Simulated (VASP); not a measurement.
**The (1 1 1) face of CdF2 in VASP**

Aim: model the (1 1 1) face of CdF2 by a slab and find how far its highest filled level lies below the vacuum. The start is a cell from a database of measured crystal structures.

Calculated with VASP 6.6.1; r2SCAN; plane waves and PAW (Cd, F), in the first sound run; inputs show where later runs differ.

Report form: the programs' logs are mostly left out.

### 1. Set-up

Symmetry: Fm-3m, No. 225, cubic system. Conventional cell: a = 5.388 Å, b = 5.388 Å, c = 5.388 Å, α = 90.00°, β = 90.00°, γ = 90.00°. Cd has 8 F at 2.33 Å nearest. Nearest to F lie 4 Cd at 2.33 Å. Farther neighbours and most contacts between anions are not listed.

### 2. The bulk reference

The surface energy counts from the bulk crystal, run with the slab's cutoff and functional on a dense mesh.

Input file INCAR:

```
SYSTEM = CdF2
PREC = Normal
ENCUT = 400
EDIFF = 1E-05
NELM = 120
ISMEAR = 0
SIGMA = 0.05
LREAL = .FALSE.
ALGO = Normal
METAGGA = R2SCAN
LASPH = .TRUE.
NBANDS = 19
LORBIT = 11
LWAVE = .FALSE.
LCHARG = .FALSE.
KPAR = 2
```

Input file POSCAR:

```
CdF2
1.0
    0.0000000000      2.6940000000      2.6940000000
    2.6940000000      0.0000000000      2.6940000000
    2.6940000000      2.6940000000      0.0000000000
Cd F
1 2
Direct
    0.0000000000      0.0000000000      0.0000000000
    0.7500000000      0.7500000000      0.7500000000
    0.2500000000      0.2500000000      0.2500000000
```

Input file KPOINTS:

```
Automatic mesh
0
Gamma
11 11 11
0 0 0
```

Potentials, in the order of the species: Cd and F (PBE family, release 64).

On the command line:

```sh
> mpirun -np 2 vasp_std
```

The job ended after 16 s (2 MPI ranks of Intel Xeon 6975P-C (Granite Rapids), shared host; peak memory 0.26 GiB; 30 s of CPU time).

The gap is read on the k-mesh alone, so it is an upper bound where the band edges lie off the mesh. The PAW data sets were made with PBE, which is usual practice but a small mismatch for other functionals.

Numbers from this step:

- electronic cycles: 14
- electrons: 26
- free energy (TOTEN): -33.77 eV
- Fermi energy: -1.672 eV
- labelled metallic, from the levels on this mesh: no
- gap on the k-mesh: 3.790 eV
- least direct gap on the k-mesh: 4.262 eV

Energy at zero smearing: -33.76675 eV.

### 3. Surface relaxation

This step: r2SCAN; plane waves and PAW (F, Cd) (VASP 6.6.1).

System of this step: CdF2. The cell holds 12 atoms: 8 F and 4 Cd. Cell: a = 3.810 Å, b = 3.810 Å, c = 25.888 Å, α = 90.0°, β = 90.0°, γ = 120.0°. It derives from CdF2. The (1 1 1) slab of CdF2, cut from the database cell. Vacuum lies along c.

The free atoms relax, while those held by selective dynamics keep their cut positions.

Changes to INCAR since step 2:

```diff
@@ -11,3 +11,3 @@
 LASPH = .TRUE.
-NBANDS = 19
+NBANDS = 64
 LORBIT = 11
@@ -16 +16,10 @@
 KPAR = 2
+IBRION = 2
+NSW = 40
+ISIF = 2
+EDIFFG = -0.03
+POTIM = 0.4
+MAXMIX = 40
+IDIPOL = 3
+LDIPOL = .TRUE.
+DIPOL = 0.5 0.5 0.5
```

Input file POSCAR:

```
CdF2
1.0
    3.8098913370      0.0000000000      0.0000000000
   -1.9049456685      3.2994626835      0.0000000000
    0.0000000000      0.0000000000     25.8876713764
F Cd
8 4
Selective dynamics
Direct
    0.0000000000      0.0000000000      0.2897132000  F F F
    0.3333333300      0.6666666700      0.3497951400  F F F
    0.6666666700      0.3333333300      0.4098770800  F F F
    0.0000000000      0.0000000000      0.4699590300  F F F
    0.3333333300      0.6666666700      0.5300409700  T T T
    0.6666666700      0.3333333300      0.5901229200  T T T
    0.0000000000      0.0000000000      0.6502048600  T T T
    0.3333333300      0.6666666700      0.7102868000  T T T
    0.6666666700      0.3333333300      0.3197541700  F F F
    0.3333333300      0.6666666700      0.4399180600  F F F
    0.0000000000      0.0000000000      0.5600819400  T T T
    0.6666666700      0.3333333300      0.6802458300  T T T
```

Input file KPOINTS:

```
Automatic mesh
0
Gamma
6 6 1
0 0 0
```

Potentials, in the order of the species: F and Cd (PBE family, release 64).

On the command line:

```sh
> mpirun -np 2 vasp_std
```

The job ended after 8.6 min (2 MPI ranks; peak memory 0.53 GiB; 17 min of CPU time).

The run keeps the 6 symmetry operations of its start, so it cannot find a distortion of lower symmetry.

Relaxation path:

```tsv
step	energy less that of the first step (eV)	largest force (eV/Å)
1	0.0000	0.1224
2	-0.0009	0.1038
3	-0.0017	0.0628
4	-0.0013	0.1185
5	-0.0020	0.0860
6	-0.0026	0.0584
7	-0.0026	0.0968
8	-0.0029	0.0989
9	-0.0041	0.0857
10	-0.0047	0.1038
11	-0.0053	0.0580
12	-0.0056	0.0578
13	-0.0058	0.0308
14	-0.0059	0.0311
15	-0.0061	0.0240
```

The atoms that moved most (Å):

```tsv
atom	dx	dy	dz	length
F8	0.000	0.000	0.081	0.081
Cd12	0.000	0.000	0.067	0.067
F7	0.000	0.000	0.062	0.062
F6	0.000	0.000	0.049	0.049
Cd11	0.000	0.000	0.032	0.032
F5	0.000	0.000	0.023	0.023
```

The relaxed structure:

```xyz
12
Lattice="3.8099 0.0000 0.0000 -1.9049 3.2995 0.0000 0.0000 0.0000 25.8877" Properties=species:S:1:pos:R:3
F     0.0000    0.0000    7.5000
F     0.0000    2.1996    9.0554
F     1.9049    1.0998   10.6108
F     0.0000    0.0000   12.1661
F     0.0000    2.1996   13.7442
F     1.9049    1.0998   15.3264
F     0.0000    0.0000   16.8945
F     0.0000    2.1996   18.4683
Cd    1.9049    1.0998    8.2777
Cd    0.0000    2.1996   11.3885
Cd    0.0000    0.0000   14.5315
Cd    1.9049    1.0998   17.6773
```

Numbers from this step:

* electronic cycles: 117
* electrons: 104
* free energy (TOTEN): -134.3573 eV
* Fermi energy: -5.161 eV
* dipole moment: 0, 0, 0.00823 e·Å
* gap on the k-mesh: 3.886 eV
* least direct gap on the k-mesh: 4.114 eV

The run ended after 15 ionic steps, 0.006 eV below its first step, once the forces on the free atoms met EDIFFG = -0.03.

Only the dipole across the slab is computed (IDIPOL = 3); zeros along the plane are no results.

### 4. Potential and states of the slab

A static run writes the electrostatic potential without exchange and correlation (LVHAR), which is flat in the vacuum and gives the level to count from. The dipole correction cancels the field that unlike faces would set up across the vacuum.

Input file INCAR:

```
SYSTEM = CdF2
PREC = Normal
ENCUT = 400
EDIFF = 1E-06
NELM = 120
ISMEAR = 0
SIGMA = 0.05
LREAL = .FALSE.
ALGO = Normal
METAGGA = R2SCAN
LASPH = .TRUE.
NBANDS = 80
LORBIT = 11
LWAVE = .TRUE.
LCHARG = .TRUE.
IDIPOL = 3
LDIPOL = .TRUE.
DIPOL = 0.5 0.5 0.501
LVHAR = .TRUE.
LVACPOTAV = .TRUE.
LELF = .TRUE.
NEDOS = 1500
```

Input file POSCAR:

```
CdF2
1.0
    3.8098913370      0.0000000000      0.0000000000
   -1.9049456685      3.2994626835      0.0000000000
    0.0000000000      0.0000000000     25.8876713764
F Cd
8 4
Direct
    0.0000000000      0.0000000000      0.2897132000
    0.3333333300      0.6666666700      0.3497951400
    0.6666666700      0.3333333300      0.4098770800
    0.0000000000      0.0000000000      0.4699590300
    0.3333333300      0.6666666700      0.5309170498
    0.6666666700      0.3333333300      0.5920347245
    0.0000000000      0.0000000000      0.6526071063
    0.3333333300      0.6666666700      0.7134008649
    0.6666666700      0.3333333300      0.3197541700
    0.3333333300      0.6666666700      0.4399180600
    0.0000000000      0.0000000000      0.5613296837
    0.6666666700      0.3333333300      0.6828466840
```

KPOINTS is that of step 3.

Input file KPOINTS_OPT:

```
Line mode
14
Line-mode
Reciprocal
  0.00000000   0.00000000   0.00000000 GAMMA
  0.50000000   0.00000000   0.00000000 M

  0.50000000   0.00000000   0.00000000 M
  0.33333333   0.33333333   0.00000000 K

  0.33333333   0.33333333   0.00000000 K
  0.00000000   0.00000000   0.00000000 GAMMA
```

On the command line:

```sh
> mpirun -np 2 vasp_std
```

Wall time 4.4 min (2 MPI ranks); peak memory 0.48 GiB; 8.8 min of CPU time.

This step gave:

* electronic cycles: 31
* free energy (TOTEN): -134.3572 eV
* Fermi energy: -5.152 eV
* least gap on mesh and path: 3.889 eV
* least direct gap on mesh and path: 4.118 eV
* dipole moment: 0, 0, 0.006364 e·Å
* vacuum levels: 3.255, 3.163 eV
* ionisation potentials of the upper and lower face: 8.646, 8.554 eV
* electron affinities of the upper and lower face: 4.757, 4.665 eV

Electronic bands along the path, in eV, zero at the valence-band top; v1 is the highest filled band, c1 the lowest empty one:

```tsv
point	v4	v3	v2	v1	c1	c2	c3	c4
Γ	-0.28	-0.28	-0.23	-0.23	3.89	4.43	5.46	6.81
0.54 of the way	-0.32	-0.27	-0.14	-0.10	5.69	5.97	6.66	7.72
M	-0.19	-0.18	-0.04	0.00	7.62	7.64	8.08	8.50
0.54 of the way	-0.25	-0.15	-0.12	-0.03	7.78	7.80	8.28	8.62
K	-0.23	-0.20	-0.12	-0.11	7.96	7.99	8.55	8.65
0.46 of the way	-0.33	-0.28	-0.11	-0.06	6.14	6.37	7.00	7.97
Γ	-0.28	-0.28	-0.23	-0.23	3.89	4.43	5.46	6.81
```

Of the projections kept (F, Cd), the largest for each band there; the rest of the weight can lie on other orbitals:

```tsv
point	v4	v3	v2	v1	c1	c2	c3	c4
Γ	F 0.73	F 0.73	F 0.73	F 0.73	Cd 0.76	Cd 0.71	Cd 0.63	Cd 0.58
M	F 0.88	F 0.82	F 0.84	F 0.85	Cd 0.64	Cd 0.64	Cd 0.64	Cd 0.68
K	F 0.93	F 0.91	F 0.86	F 0.86	Cd 0.66	Cd 0.66	Cd 0.67	Cd 0.66
Γ	F 0.73	F 0.73	F 0.73	F 0.73	Cd 0.76	Cd 0.71	Cd 0.63	Cd 0.58
```

The density of states has structure finer than the step of the table below, so its rows give means over 1 eV, whole bins alone (the curve runs from -12.0 to 11.8 eV). Peaks (eV: height): total -5.1: 40.3, -4.4: 53.2, -2.0: 22.2, -0.4: 42.8; F p -2.9: 8.46, -2.3: 9.11, -2.0: 13.9, -0.4: 30.8; Cd s -2.9: 1.34, 7.5: 3.10, 8.0: 2.54, 8.6: 3.58; Cd p 10.3: 1.26, 10.6: 1.35, 10.7: 1.33, 11.5: 0.889; Cd d -5.1: 29.2, -4.4: 49.1.

Means over bins of 0.090 eV. The density of states by energy, zero at the valence-band top; means over each step; values in states/eV/cell:

```tsv
energy (eV)	total	F p	Cd s	Cd p	Cd d
-7	0	0	0	0	0
-6	0.332	0.0570	0	1.7e-4	0.233
-5	26.7	2.79	0.0494	0.0387	21.3
-4	13.0	0.348	0.0119	0.00559	12.0
-3	6.78	3.65	0.538	0.0497	0.822
-2	14.2	9.03	0.150	0.382	1.38
-1	11.9	8.29	0.0421	0.161	1.11
0	15.1	10.9	0.00325	0.0131	1.95
1	0	0	0	0	0
2	0	0	0	0	0
3	0	0	0	0	0
4	0.103	0.00430	0.0374	4.7e-4	1.8e-4
5	0.715	0.0785	0.241	0.00939	0.00188
6	1.38	0.238	0.452	0.0296	0.00560
7	2.29	0.465	0.811	0.0553	0.0110
8	2.70	0.591	1.09	0.0529	0.0121
9	1.95	0.268	0.469	0.0418	0.00444
10	4.02	0.348	0.210	0.346	0.0199
11	6.49	0.506	0.431	0.679	0.0571
```

The planar average of the electrostatic potential oscillates, so the rows of the table below give means over windows of 1.57 Å about each position, cut where the curve ends. Its maxima inside the range that stand out by 2 % of the span (Å: eV): 8.3: 1.29, 9.8: 6.63, 11.4: 1.27, 12.9: 6.72, 14.6: 1.26, 16.1: 6.73, 17.7: 1.35. Its minima: 7.7: -1.20, 8.9: -1.22, 10.8: -1.18, 12.0: -1.21, 14.0: -1.17, 15.2: -1.16, 17.1: -1.14, 18.3: -1.10.

Zero at the Fermi level. Table of planar average of the electrostatic potential by height; means over each step:

height (Å), planar average of the electrostatic potential (eV) and a bar:
```
     0.79       8.33 ##############################
     2.35       8.32 ##############################
     3.92       8.32 ##############################
     5.49       8.29 ##############################
     7.06       3.82 #############
     8.63       0.40 
    10.20       2.93 #########
    11.77       0.47 
    13.34       3.00 ##########
    14.91       0.48 
    16.48       3.05 ##########
    18.05       0.55 #
    19.62       7.65 ###########################
    21.19       8.41 ##############################
    22.76       8.41 ##############################
    24.33       8.41 ##############################
```

Density of states in the PAW spheres, an atom over height of the layer and energy from the Fermi level.

Ten even steps from '_' (0.0 states/eV) to '@' (10.0 states/eV), each cell a mean:
```
________________________
________________________
::__::..__....__..::__--
::__..::__::::__::..__::
..____________________..
..____..________....__..
..__....__....__....__..
____..____....____..____
________________________
________________________
________________________
________________________
________--____::________
__@@____@@____@@____@@__
__**____--____==____**__
__++____==____==____==__
________________________
________________________
________________________
________________________
________________________
________________________
```
Columns: height of the layer (Å) from 7.5 to 18.5 (not evenly spaced); rows upwards: energy from the Fermi level (eV) from -7.9 to 0.5.

Force by atom:

```tsv
atom	x (eV/Å)	y (eV/Å)	z (eV/Å)	size
F1	0.000	0.000	-0.128	0.128
F2	0.000	0.000	-0.023	0.023
F3	0.000	0.000	0.028	0.028
F4	0.000	0.000	0.066	0.066
F5	0.000	0.000	-0.019	0.019
F6	0.000	0.000	-0.004	0.004
F7	0.000	0.000	0.000	0.000
F8	0.000	0.000	0.024	0.024
Cd9	0.000	0.000	-0.033	0.033
Cd10	0.000	0.000	0.076	0.076
Cd11	0.000	0.000	0.006	0.006
Cd12	0.000	0.000	0.009	0.009
```

ELF in the ca plane at fractional y = 0.000, with atoms of F and Cd within 0.2 Å of it. It is the smooth field of the valence electrons, not physical close to the nuclei.

Ten even steps from '0' (0.00 × 1e-1) to '9' (8.25 × 1e-1), each cell a mean:
```
00000000000000000679899622110137989931200021
00000000000000000258996200000003799611221220
00000000000000001323431000000000133100011100
00000000000000030000000000000000000001100011
00000000000000000000011001001101100013200133
00000000000000000000001001000100100012200122
00000000000000003111100000000000011001000000
00000000000000003236763000000001477300122210
00000000000000003579998400000015999821210120
00000000000000000679789733000158978931100021
```
Columns run along c (16.0 Å, from fractional 0.00 to 0.62 of the cell), rows up along a (3.8 Å). Atoms in or near the plane, at fractional coordinates: F at (0.29, 0.00), F at (0.47, 0.00), Cd at (0.56, 0.00).

Electrostatic potential energy in the ca plane at fractional y = 0.000, with atoms of F and Cd within 0.2 Å of it. With pseudopotentials it is smooth inside the atoms' cores, unlike the true potential.

Ten even steps from '0' (-22 eV) to '9' (3 eV), each cell a mean:
```
99999999999999999994004999999998200485323336
99999999999999999999558999999999856887433347
99999999999999999999988889999888889998755678
99999999999999999999877778999877788999888899
99999999999999999999876678999876678999999999
99999999999999999999876678999876678999999999
99999999999999999999987788999887789998877789
99999999999999999999888889999988888998543468
99999999999999999997116999999999501786333346
99999999999999999992002999999998100375333336
```
Columns run along c (16.0 Å, from fractional 0.00 to 0.62 of the cell; values clipped at the 3rd and 97th percentile), rows up along a (3.8 Å). Atoms in or near the plane, at fractional coordinates: F at (0.29, 0.00), F at (0.47, 0.00), Cd at (0.56, 0.00).

Valence density in the ca plane at fractional y = 0.000, with atoms of F and Cd within 0.2 Å of it. It is the smooth field of the valence electrons, not physical close to the nuclei.

Values in units of 1e0 e/Å³, 6 rows by 16 columns, each cell a mean:
```
0.0 0.0 0.0 0.0 0.0 0.0 0.2 4.2 0.7 0.0 0.0 0.8 4.1 0.4 4.3 1.3
0.0 0.0 0.0 0.0 0.0 0.0 0.0 0.3 0.2 0.1 0.1 0.2 0.3 0.1 0.4 0.2
0.0 0.0 0.0 0.0 0.0 0.0 0.0 0.1 0.2 0.1 0.2 0.2 0.1 0.1 0.1 0.1
0.0 0.0 0.0 0.0 0.0 0.0 0.0 0.1 0.2 0.1 0.1 0.2 0.1 0.1 0.1 0.1
0.0 0.0 0.0 0.0 0.0 0.0 0.1 0.6 0.2 0.0 0.0 0.2 0.6 0.1 1.1 0.4
0.0 0.0 0.0 0.0 0.0 0.0 0.2 6.7 1.0 0.0 0.0 1.2 6.4 0.5 5.9 1.8
```
Columns run along c (16.0 Å, from fractional 0.00 to 0.62 of the cell), rows up along a (3.8 Å). Atoms in or near the plane, at fractional coordinates: F at (0.29, 0.00), F at (0.47, 0.00), Cd at (0.56, 0.00).

The map of layer states is cut here 0.5 eV above the Fermi level, so it leaves out the states above that.

The vacuum level lies 8.65 eV above the highest filled level at the upper face; the two faces differ by 0.09 eV, the step that the slab's dipole of 0.006 e·Å makes.

The program found no field-free point at its default tolerance, but its printed level agrees with the flat part of the planar average.

### 5. Tunnelling image, filled states within 1 eV

A partial density over this window, at constant height above the top atom, is the Tersoff-Hamann picture of a tunnelling image.

Input file INCAR:

```
SYSTEM = CdF2
PREC = Normal
ENCUT = 400
EDIFF = 1E-05
NELM = 120
ISMEAR = 0
SIGMA = 0.05
LREAL = .FALSE.
ALGO = Normal
METAGGA = R2SCAN
LASPH = .TRUE.
NBANDS = 80
LWAVE = .FALSE.
LCHARG = .FALSE.
ISTART = 1
LPARD = .TRUE.
NBMOD = -2
EINT = -6.391 -5.371
LSEPB = .FALSE.
LSEPK = .FALSE.
```

POSCAR is that of step 4.

KPOINTS is that of step 4.

The WAVECAR or CHGCAR of an earlier step is read.

On the command line:

```sh
> mpirun -np 2 vasp_std
```

Run time: 1.6 s. Hardware: 2 MPI ranks.

Local density of states in the window along a and b. Constant height, 2.5 Å above the top atom.

Ten even steps from '0' (0.37 × 1e-4 e/Å³) to '9' (4.13 × 1e-4 e/Å³), each cell a mean:
```
864210111211222221211110112578
532101111222322222211111112456
111111122333333333221111111222
111111233334443333221111000000
011122333443333433221110000000
111223444333434433211100000000
112234334344334333211101000001
122234344333344332111000000011
122333433343443321110000000011
122333444433333211110000000111
122334443344322111100000000111
122333334332221111111222111111
122223332222111111234443211111
111222222211111112467753210111
111111111111100113678743100011
111111111111000124676421000011
111111110000000123443100000000
001110000000000112211000000000
122110000000000011110000000000
344310000001001111100000000012
776320000000111111111000000135
986310000111111111111110001368
```
Columns: along a (fractional) from 0 to 0.975; rows upwards: along b (fractional) from 0 to 0.975.

Partial charge density in the ca plane at fractional y = 0.000, with atoms of F and Cd within 0.2 Å of it. It is the smooth field of the valence electrons, not physical close to the nuclei.

Ten steps, logarithmic in the rise over the least value, from '0' (0.0 Å⁻³) to '9' (4.5 Å⁻³), each cell a mean:
```
00000000000000000137996310000003688520355420
00000000000000000023553100000001354310023200
00000000000000000001111000000000011000000000
00000000000000000000000000000000000000000000
00000000000000000000000000000000000001100011
00000000000000000000000000000000000001100011
00000000000000000000000000000000000000000000
00000000000000000012332100000000132100012100
00000000000000000135775200000002476410244310
00000000000000000147997410000013798620356530
```
Columns run along c (16.0 Å, from fractional 0.00 to 0.62 of the cell), rows up along a (3.8 Å). Atoms in or near the plane, at fractional coordinates: F at (0.29, 0.00), F at (0.47, 0.00), Cd at (0.56, 0.00).

Shared out to the nearest atoms, the partial charge density has 87 % on F; its largest share on one atom is 15 % (F8), and it takes 8 of the 12 atoms to pass 80 %.

Between its 5th and 95th percentile the partial density varies by a factor of 4.4, which sets the contrast of the image.

### 6. The slab in a field, field -0.2

A field across the slab, with the atoms held, gives the electronic response: the dipole changes linearly with the field, and the energy has a linear term from the slab's own dipole and a quadratic one from its polarisability.

Input file INCAR:

```
SYSTEM = CdF2
PREC = Normal
ENCUT = 400
EDIFF = 1E-06
NELM = 120
ISMEAR = 0
SIGMA = 0.05
LREAL = .FALSE.
ALGO = Normal
METAGGA = R2SCAN
LASPH = .TRUE.
NBANDS = 64
LORBIT = 11
LWAVE = .FALSE.
LCHARG = .FALSE.
KPAR = 2
IDIPOL = 3
LDIPOL = .TRUE.
DIPOL = 0.5 0.5 0.501
EFIELD = -0.2
LVHAR = .TRUE.
```

POSCAR is that of step 5.

KPOINTS is that of step 5.

On the command line:

```sh
> mpirun -np 2 vasp_std
```

It took 1.9 min on 2 MPI ranks; peak memory 0.52 GiB; 3.7 min of CPU time.

Numbers from this step:

```
electronic cycles              : 29
free energy (TOTEN)            : -134.3670 eV
Fermi energy                   : -4.707 eV
dipole moment                  : 0, 0, -0.1019 e·Å
gap on the k-mesh              : 3.405 eV
least direct gap on the k-mesh : 3.606 eV
```

The planar average of the electrostatic potential oscillates, so the rows of the table below give means over windows of 1.62 Å about each position, cut where the curve ends. Its maxima inside the range that stand out by 2 % of the span (Å: eV): 6.0: 7.20, 8.3: 0.492, 9.8: 5.94, 11.4: 0.707, 12.9: 6.27, 14.6: 0.941, 16.1: 6.53, 17.7: 1.27, 25.5: 9.70. Its minima: 0.4: 6.15, 7.7: -2.03, 8.9: -1.99, 10.7: -1.79, 12.0: -1.74, 13.9: -1.53, 15.2: -1.44, 17.1: -1.25, 18.3: -1.14.

Zero at the Fermi level. Table of planar average of the electrostatic potential by height; means over each step:

```tsv
height (Å)	planar average of the electrostatic potential (eV)
0.81	6.40
2.43	6.55
4.05	6.87
5.67	7.13
7.29	1.88
8.91	0.536
10.53	1.41
12.15	1.22
13.77	1.33
15.39	1.79
17.01	1.34
18.63	2.65
20.25	8.58
21.87	8.97
23.49	9.30
25.11	9.52
```

Force by atom:

```tsv
atom	x (eV/Å)	y (eV/Å)	z (eV/Å)	size
F1	0.000	0.000	-0.209	0.209
F2	0.000	0.000	-0.115	0.115
F3	0.000	0.000	-0.068	0.068
F4	0.000	0.000	-0.027	0.027
F5	0.000	0.000	-0.113	0.113
F6	0.000	0.000	-0.095	0.095
F7	0.000	0.000	-0.092	0.092
F8	0.000	0.000	-0.056	0.056
Cd9	0.000	0.000	0.139	0.139
Cd10	0.000	0.000	0.261	0.261
Cd11	0.000	0.000	0.192	0.192
Cd12	0.000	0.000	0.183	0.183
```

VASP counts the dipole in electrons times Å, so a positive number points the physical dipole along −c. A positive EFIELD is likewise a physical field along −c.

Energy at zero smearing: -134.36699 eV.

[end of part 1 of 2]

[Lines on the potential files, build, host, timing and source positions are cut from VASP's logs without a mark.]

[Logs are printed without paths, hosts, clocks, repeated set-up lines and the standing remarks that a program may print on its own settings, such as how far it seeks lower states.]

[Hosts, paths, dates, database ids (printed as entryN), source tags and the programs' standing remarks are cut or masked in the printed files.]

[In band tables of VASP the shares of atoms and orbitals are scaled to a sum of 1 inside the atoms' spheres.]

[Runs that stopped without an error message from VASP are left out.]
